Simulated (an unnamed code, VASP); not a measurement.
## Na3SnP in VASP and in the unnamed code

The input INCAR:

```
PREC = Accurate
ENCUT = 520
EDIFF = 1E-6
ISMEAR = 0
SIGMA = 0.0165
LREAL = F
LASPH = T
NELM = 100
ALGO = Fast
ISIF = 2
LWAVE = F
LCHARG = F
GGA = PS
NBANDS = 28
```

KPOINTS

```
Automatic mesh
0
Gamma
  4 4 4
```

File POSCAR:

```
Na3SnP
1.0
    4.5735860000      0.0000000000      0.0000000000
    0.0000000000      4.5735860000      0.0000000000
    0.0000000000      0.0000000000      4.5735860000
Sn Na P
1 3 1
Direct
    0.0000000000      0.0000000000      0.0000000000
    0.0000000000      0.5000000000      0.5000000000
    0.5000000000      0.0000000000      0.5000000000
    0.5000000000      0.5000000000      0.0000000000
    0.5000000000      0.5000000000      0.5000000000
```

Input for the unnamed code:

```yaml
crystal:
  lattice:
    - [4.573586, 0.0, 0.0]
    - [0.0, 4.573586, 0.0]
    - [0.0, 0.0, 4.573586]
  atoms:
    - { symbol: Sn, position: [0.0, 0.0, 0.0] }
    - { symbol: Na, position: [0.0, 0.5, 0.5] }
    - { symbol: Na, position: [0.5, 0.0, 0.5] }
    - { symbol: Na, position: [0.5, 0.5, 0.0] }
    - { symbol: P, position: [0.5, 0.5, 0.5] }
  symmetry: { tolerance: 0.0003 }
kpoints:
  mp_grid: { grid: [4, 4, 4], shift: [0, 0, 0] }
magnetization:
  spin_polarized: false
scf:
  occupations: { method: gaussian, width: 0.0165 }
  lower_state_search: light
hamiltonian:
  pseudopotentials: { kind: paw }
  xc: pbesol
basis:
  ecutwfc: 420
output:
  forces: true
  stress: true
  eigenvalues: true
```

The cell was built by a generator and needn't be a form met in nature.

Alike in both runs: task single point; functional PBEsol; k mesh 4 × 4 × 4; occupations gaussian, width 0.0165 eV; no spin polarisation.

|  | VASP | unnamed code |
| --- | --- | --- |
| version | VASP 6.6.1 | unnamed code |
| potentials or method | VASP PAW PBE potentials, release 64 (Sn_d, Na_pv, P) | PAW plane waves |
| plane-wave cutoff (eV) | 520 | 420 |
| valence electrons in the cell | 40 | 46 |

```csv
,VASP,unnamed code,unnamed code less VASP
gap on the k mesh at the Fermi level (eV),none,none,-
pressure (GPa),22.5,22.1,-0.33
```

A gap of «none» marks a metal or a gap that the smearing closes. The two sets of potentials don't hold the same shells in valence.

Caveats: so large a pressure means that the cell lies far from this level's equilibrium, or that cutoff or potentials fall short (VASP); the potentials were made for another functional, which shifts forces and pressure (VASP).

Time and hardware:

- unnamed code: 1.9 s of wall time on 1 thread of an Arm Neoverse V2, started by `dft run input.yaml --threads 1 --pin off --max-ram 2560MiB --backend cpu --events-out ev --progress --plain --runs-dir out`.

Each time is that of a single run on a shared host, so it is rough. A run may also have computed things that aren't shown. The unnamed code was a development build.
